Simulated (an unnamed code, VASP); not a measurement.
**H20C9SN2O4 in two plane-wave programs**

Aim: how closely do two programs agree when they are given the same cell, functional and k mesh? The cell is taken from a series of runs on this material, whose earlier steps may have relaxed, scaled, displaced or heated it; both programs get it as it stands.

Method: plane waves, with VASP 6.6.1 beside it; r2SCAN with D3(BJ), in the unnamed code.

### Step 1. The structure

The cell holds 108 atoms: 27 C, 60 H, 6 N, 12 O and 3 S. Its edges and angles: a = 10.310 Å, b = 10.310 Å, c = 10.310 Å, α = 90.0°, β = 90.0°, γ = 90.0°.

### Step 2. The unnamed code: single point, r2SCAN with D3(BJ)

The unnamed code runs on its PAW soft_1 files.

A single point takes one fixed geometry, so differences don't come from the geometry; what else differs is listed under the comparison.

input.yaml

```yaml
crystal:
  lattice:
    - [10.31, 0.0, 0.0]
    - [0.0, 10.31, 0.0]
    - [0.0, 0.0, 10.31]
  atoms:
    - { symbol: C, position: [0.307, 0.94747, 0.8452499999999998] }
    - { symbol: C, position: [0.2654, 0.9910299999999999, 0.71229] }
    - { symbol: C, position: [0.17617, 0.11073999999999999, 0.71252] }
    - { symbol: C, position: [0.12893, 0.14042, 0.57423] }
    - { symbol: C, position: [0.31288, 0.27499, 0.49563999999999997] }
    - { symbol: C, position: [0.41385999999999995, 0.2566, 0.41808000000000006] }
    - { symbol: C, position: [0.49508, 0.059199999999999996, 0.28374] }
    - { symbol: C, position: [0.30477, 0.07736, 0.42129999999999995] }
    - { symbol: C, position: [0.29199, 0.74384, 0.15312] }
    - { symbol: C, position: [0.41514, 0.70594, 0.09328] }
    - { symbol: C, position: [0.48194, 0.61208, 0.18685] }
    - { symbol: C, position: [0.63026, 0.59201, 0.1419] }
    - { symbol: C, position: [0.71621, 0.35641, 0.13077] }
    - { symbol: C, position: [0.7990999999999999, 0.29088, 0.20440999999999998] }
    - { symbol: C, position: [0.86091, 0.30454, 0.44696] }
    - { symbol: C, position: [0.7417, 0.46607, 0.31813] }
    - { symbol: C, position: [0.08387, 0.62788, 0.58282] }
    - { symbol: C, position: [0.1307, 0.65682, 0.71631] }
    - { symbol: C, position: [0.03822, 0.71549, 0.80801] }
    - { symbol: C, position: [0.93148, 0.61622, 0.85354] }
    - { symbol: C, position: [0.04572, 0.4038300000000001, 0.89541] }
    - { symbol: C, position: [0.08663, 0.34122, 0.00832] }
    - { symbol: C, position: [0.09936, 0.40643, 0.24321] }
    - { symbol: C, position: [0.03601, 0.54431, 0.05673] }
    - { symbol: C, position: [0.8, 0.9237700000000001, 0.42917] }
    - { symbol: C, position: [0.53314, 0.72238, 0.64104] }
    - { symbol: C, position: [0.61295, 0.20668000000000003, 0.8107099999999999] }
    - { symbol: H, position: [0.37663, 0.01919, 0.8869300000000001] }
    - { symbol: H, position: [0.35667, 0.8553999999999999, 0.84484] }
    - { symbol: H, position: [0.21812000000000004, 0.9487, 0.9074800000000001] }
    - { symbol: H, position: [0.21802000000000002, 0.91174, 0.6563] }
    - { symbol: H, position: [0.35728, 0.01814, 0.65779] }
    - { symbol: H, position: [0.09651, 0.09990999999999998, 0.77846] }
    - { symbol: H, position: [0.23175, 0.19484, 0.74132] }
    - { symbol: H, position: [0.06533, 0.05349, 0.53887] }
    - { symbol: H, position: [0.07088, 0.22714000000000004, 0.56781] }
    - { symbol: H, position: [0.26434, 0.34578, 0.55695] }
    - { symbol: H, position: [0.48879, 0.31868, 0.37707] }
    - { symbol: H, position: [0.58306, 0.11191, 0.26143] }
    - { symbol: H, position: [0.43646, 0.03925, 0.19786] }
    - { symbol: H, position: [0.51828, 0.96352, 0.31809] }
    - { symbol: H, position: [0.28007, 0.97652, 0.42083999999999994] }
    - { symbol: H, position: [0.29652, 0.81754, 0.2245] }
    - { symbol: H, position: [0.24635, 0.66526, 0.20123999999999997] }
    - { symbol: H, position: [0.22781, 0.79139, 0.07248] }
    - { symbol: H, position: [0.47237, 0.7927800000000002, 0.07512] }
    - { symbol: H, position: [0.39053, 0.66378, 0.00023] }
    - { symbol: H, position: [0.48309, 0.64504, 0.28708] }
    - { symbol: H, position: [0.43490999999999996, 0.51962, 0.18709] }
    - { symbol: H, position: [0.68819, 0.67842, 0.17111] }
    - { symbol: H, position: [0.63836, 0.57811, 0.03906] }
    - { symbol: H, position: [0.67815, 0.3383, 0.0382] }
    - { symbol: H, position: [0.84592, 0.19891999999999999, 0.18748] }
    - { symbol: H, position: [0.77617, 0.27911, 0.50857] }
    - { symbol: H, position: [0.9158199999999999, 0.21904, 0.43264] }
    - { symbol: H, position: [0.9203200000000001, 0.37825, 0.49039] }
    - { symbol: H, position: [0.72738, 0.54033, 0.3931299999999999] }
    - { symbol: H, position: [0.9964099999999999, 0.56968, 0.59379] }
    - { symbol: H, position: [0.14748, 0.58332, 0.51691] }
    - { symbol: H, position: [0.0567, 0.71203, 0.52494] }
    - { symbol: H, position: [0.17171, 0.56575, 0.75788] }
    - { symbol: H, position: [0.21473, 0.72371, 0.70649] }
    - { symbol: H, position: [0.9887400000000001, 0.79243, 0.76571] }
    - { symbol: H, position: [0.09034, 0.7502, 0.89681] }
    - { symbol: H, position: [0.87494, 0.66555, 0.9212700000000001] }
    - { symbol: H, position: [0.8774199999999999, 0.55909, 0.7901499999999999] }
    - { symbol: H, position: [0.03972, 0.3847, 0.7950899999999999] }
    - { symbol: H, position: [0.12511, 0.24545999999999998, 0.0247] }
    - { symbol: H, position: [0.19903999999999997, 0.43528, 0.25096] }
    - { symbol: H, position: [0.0921, 0.29862, 0.25065] }
    - { symbol: H, position: [0.04434, 0.45254999999999995, 0.32018] }
    - { symbol: H, position: [0.01209, 0.64178, 0.09436] }
    - { symbol: H, position: [0.77631, 0.01975, 0.39288] }
    - { symbol: H, position: [0.84112, 0.9251200000000002, 0.52381] }
    - { symbol: H, position: [0.71878, 0.85514, 0.42694999999999994] }
    - { symbol: H, position: [0.61011, 0.72599, 0.7102] }
    - { symbol: H, position: [0.46406, 0.78473, 0.68341] }
    - { symbol: H, position: [0.55436, 0.76404, 0.54674] }
    - { symbol: H, position: [0.5557, 0.14656, 0.87347] }
    - { symbol: H, position: [0.57398, 0.22104, 0.71558] }
    - { symbol: H, position: [0.61445, 0.29964, 0.84601] }
    - { symbol: H, position: [0.76172, 0.91614, 0.04123] }
    - { symbol: H, position: [0.69918, 0.9198, 0.89576] }
    - { symbol: H, position: [0.41016, 0.40842, 0.8606799999999999] }
    - { symbol: H, position: [0.34635, 0.38931, 0.00438] }
    - { symbol: H, position: [0.01848, 0.97917, 0.15996] }
    - { symbol: H, position: [0.95738, 0.08142, 0.05557] }
    - { symbol: "N", position: [0.23973, 0.16562, 0.49465] }
    - { symbol: "N", position: [0.41212000000000004, 0.13004, 0.37579] }
    - { symbol: "N", position: [0.6901, 0.47262000000000004, 0.20018000000000002] }
    - { symbol: "N", position: [0.8043499999999999, 0.35364, 0.32658] }
    - { symbol: "N", position: [0.9999900000000002, 0.52167, 0.93515] }
    - { symbol: "N", position: [0.07219, 0.43371, 0.10789] }
    - { symbol: O, position: [0.90872, 0.70976, 0.35545] }
    - { symbol: O, position: [0.85918, 0.88364, 0.20285] }
    - { symbol: O, position: [0.04517, 0.90972, 0.3526] }
    - { symbol: O, position: [0.36176, 0.55608, 0.56455] }
    - { symbol: O, position: [0.57871, 0.48234, 0.58171] }
    - { symbol: O, position: [0.45020000000000004, 0.52362, 0.7760599999999999] }
    - { symbol: O, position: [0.85145, 0.21906000000000003, 0.70569] }
    - { symbol: O, position: [0.82629, 0.15636, 0.92654] }
    - { symbol: O, position: [0.76415, 0.00282, 0.75626] }
    - { symbol: O, position: [0.68579, 0.8897, 0.98699] }
    - { symbol: O, position: [0.37789, 0.34337, 0.9249900000000001] }
    - { symbol: O, position: [0.03073, 0.06522, 0.11692] }
    - { symbol: S, position: [0.9200400000000001, 0.8466600000000001, 0.32379] }
    - { symbol: S, position: [0.4771000000000001, 0.55554, 0.63886] }
    - { symbol: S, position: [0.77846, 0.13841, 0.7962899999999999] }
kpoints:
  mp_grid:
    grid: [2, 2, 2]
hamiltonian:
  xc: r2scan
  dispersion: d3bj
  pseudopotentials:
    kind: paw
    xc_functional: pbe
    paw:
      folder: "./paw"
scf:
  occupations:
    method: gaussian
    width: 0.025
output:
  forces: true
  eigenvalues: true
```

Started as:

```bash
$ python converge.py
```

This run, without the script's others, took 1.9 min on 4 threads of Intel Xeon Platinum 8488C (Sapphire Rapids), shared host.

### Step 3. VASP: single point, r2SCAN with D3(BJ)

The same cell, functional, mesh and smearing now go to VASP, with its own data sets.

Lines of VASP's logs that name or quote its potential files are left out.

INCAR

```
SYSTEM = H20C9SN2O4
PREC = Accurate
ENCUT = 580
EDIFF = 1E-06
NELM = 120
ISMEAR = 0
SIGMA = 0.025
LREAL = Auto
ALGO = Normal
METAGGA = R2SCAN
IVDW = 12
VDW_S6 = 1
VDW_S8 = 0.78981345
VDW_A1 = 0.49484001
VDW_A2 = 5.73083694
LASPH = .TRUE.
NBANDS = 224
LORBIT = 11
LWAVE = .FALSE.
LCHARG = .FALSE.
ISIF = 2
GGA_COMPAT = .FALSE.
EFERMI = MIDGAP
LMIXTAU = .TRUE.
KPAR = 8
```

POSCAR

```
H20C9SN2O4
1.0
   10.3100000000      0.0000000000      0.0000000000
    0.0000000000     10.3100000000      0.0000000000
    0.0000000000      0.0000000000     10.3100000000
C H N O S
27 60 6 12 3
Direct
    0.3070000000      0.9474700000      0.8452500000
    0.2654000000      0.9910300000      0.7122900000
    0.1761700000      0.1107400000      0.7125200000
    0.1289300000      0.1404200000      0.5742300000
    0.3128800000      0.2749900000      0.4956400000
    0.4138600000      0.2566000000      0.4180800000
    0.4950800000      0.0592000000      0.2837400000
    0.3047700000      0.0773600000      0.4213000000
    0.2919900000      0.7438400000      0.1531200000
    0.4151400000      0.7059400000      0.0932800000
    0.4819400000      0.6120800000      0.1868500000
    0.6302600000      0.5920100000      0.1419000000
    0.7162100000      0.3564100000      0.1307700000
    0.7991000000      0.2908800000      0.2044100000
    0.8609100000      0.3045400000      0.4469600000
    0.7417000000      0.4660700000      0.3181300000
    0.0838700000      0.6278800000      0.5828200000
    0.1307000000      0.6568200000      0.7163100000
    0.0382200000      0.7154900000      0.8080100000
    0.9314800000      0.6162200000      0.8535400000
    0.0457200000      0.4038300000      0.8954100000
    0.0866300000      0.3412200000      0.0083200000
    0.0993600000      0.4064300000      0.2432100000
    0.0360100000      0.5443100000      0.0567300000
    0.8000000000      0.9237700000      0.4291700000
    0.5331400000      0.7223800000      0.6410400000
    0.6129500000      0.2066800000      0.8107100000
    0.3766300000      0.0191900000      0.8869300000
    0.3566700000      0.8554000000      0.8448400000
    0.2181200000      0.9487000000      0.9074800000
[... 72 atom lines left out ...]
    0.6857900000      0.8897000000      0.9869900000
    0.3778900000      0.3433700000      0.9249900000
    0.0307300000      0.0652200000      0.1169200000
    0.9200400000      0.8466600000      0.3237900000
    0.4771000000      0.5555400000      0.6388600000
    0.7784600000      0.1384100000      0.7962900000
```

KPOINTS

```
Automatic mesh
0
Gamma
2 2 2
0 0 0
```

The projector-augmented-wave data sets are C, H, N, O and S (PBE family, release 64).

Started as:

```bash
$ mpirun -np 8 vasp_std
```

Output:

```text
[banner, memory and clock lines left out]
running    8 mpi-ranks, on    1 nodes
[...]
|                                                                             |
|           W    W    AA    RRRRR   N    N  II  N    N   GGGG   !!!           |
|           W    W   A  A   R    R  NN   N  II  NN   N  G    G  !!!           |
|           W    W  A    A  R    R  N N  N  II  N N  N  G       !!!           |
|           W WW W  AAAAAA  RRRRR   N  N N  II  N  N N  G  GGG   !            |
|           WW  WW  A    A  R   R   N   NN  II  N   NN  G    G                |
|           W    W  A    A  R    R  N    N  II  N    N   GGGG   !!!           |
|                                                                             |
|     For optimal performance we recommend to set                             |
|       NCORE = 2 up to number-of-cores-per-socket                            |
|     NCORE specifies how many cores store one orbital (NPAR=cpu/NCORE).      |
|     This setting can greatly improve the performance of VASP for DFT.       |
[...]
|               ----> ADVICE to this user running VASP <----                  |
|                                                                             |
|     You enforced a specific xc type in the INCAR file but a different       |
|     [... a line on the potential file left out ...]
|     I HOPE YOU KNOW WHAT YOU ARE DOING!                                     |
|                                                                             |

 LDA part: xc-table for (None), standard interpolation
 POSCAR, INCAR and KPOINTS ok, starting setup
[...]
entering main loop
       N       E                     dE             d eps       ncg     rms          rms(c)
DAV:   1     0.151923279790E+04    0.15192E+04   -0.14155E+05  3584   0.124E+03
DAV:   2    -0.592104764953E+03   -0.21113E+04   -0.20096E+04  4504   0.275E+02
DAV:   3    -0.789251348369E+03   -0.19715E+03   -0.19557E+03  4504   0.848E+01
DAV:   4    -0.792964806582E+03   -0.37135E+01   -0.37015E+01  4544   0.129E+01
[...]
DAV:  22    -0.658779827105E+03   -0.42927E-04   -0.29557E-05  3848   0.169E-02    0.423E-03
DAV:  23    -0.658779845462E+03   -0.18357E-04   -0.10536E-05  3904   0.105E-02    0.230E-03
DAV:  24    -0.658779844533E+03    0.92834E-06   -0.15323E-06  3168   0.417E-03
   1 F= -.66164232E+03 E0= -.66164232E+03  d E =0.000000E+00
```

OUTCAR, selected parts (step 3):

```text
  FREE ENERGIE OF THE ION-ELECTRON SYSTEM (eV)
  ---------------------------------------------------
  free  energy   TOTEN  =      -661.6423203856 eV

  energy  without entropy=     -661.6423203856  energy(sigma->0) =     -661.64232039
```

The run ends at a pressure of 0.49 GPa, with forces up to 3.8 eV/Å.

### Step 4. Side by side

Known differences besides the potentials themselves: VASP keeps PBE cores, the unnamed code makes them for the functional; the unnamed code takes its cutoff from its data sets, VASP runs at 580 eV. Total energies have different zeros and are not compared.

Compared:

```tsv
quantity	unnamed code	VASP	difference
gap on the k mesh (eV)	3.514	3.528	-0.014
```

Forces on 10 of the 108 atoms, those with the largest forces and the largest differences (eV/Å; atoms numbered as in POSCAR):

```tsv
atom	unnamed code x, y, z	VASP x, y, z
C5	-2.799, 1.027, 1.637	-2.784, 1.142, 1.677
C6	2.856, 0.686, -1.646	2.920, 0.773, -1.655
C9	-2.411, 1.955, -2.018	-2.413, 1.954, -2.035
C20	3.454, 0.861, 1.459	3.466, 0.893, 1.416
C24	-2.553, 1.832, -0.239	-2.551, 1.971, -0.159
N88	1.663, -2.577, -2.091	1.578, -2.592, -2.053
O97	-2.306, -0.032, -1.775	-1.827, -0.043, -1.463
O98	2.188, -1.456, -0.868	1.787, -1.177, -0.641
S106	-1.938, 1.559, 2.534	-1.982, 1.471, 2.397
S107	0.047, 2.002, 1.968	-0.061, 1.747, 1.643
```

The forces differ by 78 meV/Å r.m.s., which is 8.2 % of the r.m.s. force of 0.954 eV/Å (both taken over all components). A gap on the mesh is an upper bound, since the band edges may lie between its points.

### Step 5. Outcome

| Property | Result |
| --- | --- |
| r.m.s. force difference (single point, r2SCAN with D3(BJ)) | 8.2 % of the r.m.s. force |

The r.m.s. force difference is 8.2 % of the r.m.s. force (single point, r2SCAN with D3(BJ)), beyond the 3 % picked in this series as the mark of a large difference. What causes the difference of the single point, r2SCAN with D3(BJ) pair stays open here. How closely two codes agree says nothing of how well the functional describes the real material.

[Lines on the potential files, build, host, timing and source positions are cut from VASP's logs without a mark.]

[Logs are printed without paths, hosts, clocks, repeated set-up lines and the standing remarks that a program may print on its own settings, such as how far it seeks lower states.]

[Hosts, paths, dates, database ids (printed as entryN), source tags and the programs' standing remarks are cut or masked in the printed files.]

[VASP runs that did not converge can be left out without a line of their own.]
